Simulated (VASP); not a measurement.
Level of theory: PBE GGA, VASP's PBE PAW potentials (set 64) (plane waves; VASP 6.6.1).

The input files of a VASP run:

**POSCAR**
```
K(100) slab
1
    5.2800000000     0.0000000000     0.0000000000
    0.0000000000     5.2800000000     0.0000000000
    0.0000000000     0.0000000000    25.5600000000
K
4
Direct
  0.5000000000   0.0000000000   0.3450700000
  0.0000000000   0.5000000000   0.4483570000
  0.5000000000   0.0000000000   0.5516430000
  0.0000000000   0.5000000000   0.6549300000
```

### KPOINTS
```
kpoints
0
Gamma
 5 5 1
0 0 0
```

INCAR:
```
SYSTEM = K(100) slab
PREC = Normal
ENCUT = 400
EDIFF = 1E-6
NELM = 100
ALGO = Normal
LREAL = .FALSE.
LASPH = .TRUE.
ISMEAR = 1
SIGMA = 0.1
GGA = PE
LWAVE = .FALSE.
LCHARG = .FALSE.
NELMIN = 4
LDIPOL = .TRUE.
IDIPOL = 3
DIPOL = 0.5 0.5 0.5
LVHAR = .TRUE.
LORBIT = 11
```

POTCAR, in this order: K_sv (PBE.64 set). Program: vasp_std. Read from the step before: WAVECAR.

Output

File OUTCAR:
```
 ion  position               nearest neighbor table
   1  0.500  0.000  0.345-
   2  0.000  0.500  0.448-
   3  0.500  0.000  0.552-
   4  0.000  0.500  0.655-
  LATTYP: Found a simple tetragonal cell.
 ALAT       =     5.2800000000
 C/A-ratio  =     4.8409090909
 Subroutine PRICEL returns:
 Original cell was already a primitive cell.
 Subroutine GETGRP returns: Found 16 space group operations
The static configuration has the point symmetry D_2d.
 The point group associated with its full space group is D_4h.
The dynamic configuration has the point symmetry D_2d.
 Subroutine INISYM returns: Found 16 space group operations
 Subroutine IBZKPT returns following result:
 Found      6 irreducible k-points:

 Following reciprocal coordinates:
            Coordinates               Weight
  0.000000  0.000000  0.000000      1.000000
  0.200000  0.000000  0.000000      4.000000
  0.400000  0.000000  0.000000      4.000000
  0.200000  0.200000  0.000000      4.000000
  0.400000  0.200000  0.000000      8.000000
  0.400000  0.400000  0.000000      4.000000
   k-points           NKPTS =      6   k-points in BZ     NKDIM =      6   number of bands    NBANDS=     22
   number of dos      NEDOS =    301   number of ions     NIONS =      4
   total plane-waves  NPLWV =  98784
   dimension x,y,z NGX =    28 NGY =   28 NGZ =  126
   dimension x,y,z NGXF=    56 NGYF=   56 NGZF=  252
   ions per type =               4
   PREC   = normal    normal or accurate (medium, high low for compatibility)
   ISTART =      1    job   : 0-new  1-cont  2-samecut
   ICHARG =      0    charge: 1-file 2-atom 10-const
   ISPIN  =      1    spin polarized calculation?
   LNONCOLLINEAR =      F non collinear calculations
   LSORBIT =      F    spin-orbit coupling
   INIWAV =      1    electr: 0-lowe 1-rand  2-diag
   ENCUT  =  400.0 eV  29.40 Ry    5.42 a.u.   8.61  8.61 41.68*2*pi/ulx,y,z
...
```

OSZICAR:
```
       N       E                     dE             d eps       ncg     rms          rms(c)
DAV:   1    -0.375879340139E+01   -0.37588E+01   -0.85916E-05   276   0.168E-02    0.691E-03
DAV:   2    -0.375879021383E+01    0.31876E-05   -0.16556E-05   216   0.112E-02    0.166E-03
DAV:   3    -0.375878995031E+01    0.26352E-06   -0.24666E-06   228   0.482E-03    0.134E-03
DAV:   4    -0.375878993677E+01    0.13544E-07   -0.13619E-07   204   0.240E-03
   1 F= -.37587899E+01 E0= -.37597457E+01  d E =0.286717E-02
```

File OUTCAR:
```
------------------------ aborting loop because EDIFF is reached ----------------------------------------
  FORCE on cell =-STRESS in cart. coord.  units (eV):
  Direction    XX          YY          ZZ          XY          YZ          ZX
  --------------------------------------------------------------------------------------
  Total       -0.5789949     -0.5789949      0.2033629      0.0000000      0.0000000     -0.0000000
  in kB       -1.3018371     -1.3018371      0.4572499      0.0000000      0.0000000     -0.0000000
  external PRESSURE =      -0.7154748 kB  Pullay stress =       0.0000000 kB
  volume of cell :      712.57
      direct lattice vectors                 reciprocal lattice vectors
     5.280000000  0.000000000  0.000000000     0.189393939  0.000000000  0.000000000
     0.000000000  5.280000000  0.000000000     0.000000000  0.189393939  0.000000000
     0.000000000  0.000000000 25.560000000     0.000000000  0.000000000  0.039123631
 POSITION                                       TOTAL-FORCE (eV/Angst)
 -----------------------------------------------------------------------------------
      2.64000      0.00000      8.81999        -0.000000      0.000000     -0.023909
      0.00000      2.64000     11.46000        -0.000000      0.000000     -0.017010
      2.64000      0.00000     14.10000         0.000000      0.000000      0.017010
      0.00000      2.64000     16.74001         0.000000      0.000000      0.023909
 -----------------------------------------------------------------------------------
    total drift:                                0.000000      0.000000      0.000000
  FREE ENERGIE OF THE ION-ELECTRON SYSTEM (eV)
  ---------------------------------------------------
  free  energy   TOTEN  =        -3.7587899368 eV

  energy  without entropy=       -3.7616571041  energy(sigma->0) =       -3.75974566

 total charge

# of ion       s       p       d       tot
------------------------------------------
    1        1.981   5.547   0.003   7.531
    2        1.979   5.553   0.005   7.537
    3        1.979   5.553   0.005   7.537
    4        1.981   5.547   0.003   7.531
--------------------------------------------------
tot          7.920  22.200   0.016  30.136
```
(Selected blocks of OUTCAR.)

File OUTCAR:
```
 val. band max:       -1.4332482267   @ k =   0.2000   0.0000   0.0000

 cond. band min:      -1.2759520513   @ k =   0.4000   0.0000   0.0000


 Fermi energy:        -1.3905473523

 k-point     1 :       0.0000    0.0000    0.0000
  band No.  band energies     occupation
      1     -33.7374      2.00000
      2     -33.7374      2.00000
      3     -33.5235      2.00000
      4     -33.5198      2.00000
      5     -17.2279      2.00000
      6     -17.2274      2.00000
      7     -17.2015      2.00000
      8     -17.2015      2.00000
      9     -17.2014      2.00000
     10     -17.2014      2.00000
     11     -17.0157      2.00000
     12     -17.0093      2.00000
     13     -17.0093      2.00000
     14     -16.9908      2.00000
     15     -16.9850      2.00000
     16     -16.9850      2.00000
     17      -3.2857      2.00000
     18      -2.5871      2.00000
     19      -1.6493      2.00155
     20      -0.7195     -0.00000
     21       0.1396     -0.00000
     22       0.4878     -0.00000

 k-point     2 :       0.2000    0.0000    0.0000
  band No.  band energies     occupation
      1     -33.7373      2.00000
      2     -33.7373      2.00000
      3     -33.5231      2.00000
      4     -33.5201      2.00000
      5     -17.2278      2.00000
      6     -17.2273      2.00000
      7     -17.2050      2.00000
      8     -17.2050      2.00000
      9     -17.2010      2.00000
     10     -17.2009      2.00000
     11     -17.0164      2.00000
     12     -17.0147      2.00000
     13     -17.0070      2.00000
     14     -16.9882      2.00000
     15     -16.9873      2.00000
     16     -16.9870      2.00000
     17      -3.0424      2.00000
     18      -2.3548      2.00000
     19      -1.4332      1.65484
     20      -0.5276     -0.00000
     21      -0.0774     -0.00000
     22       0.3235     -0.00000

 k-point     3 :       0.4000    0.0000    0.0000
  band No.  band energies     occupation
      1     -33.7372      2.00000
...
```

The cell is a thin slab with vacuum, built from K (bcc): (100) face.
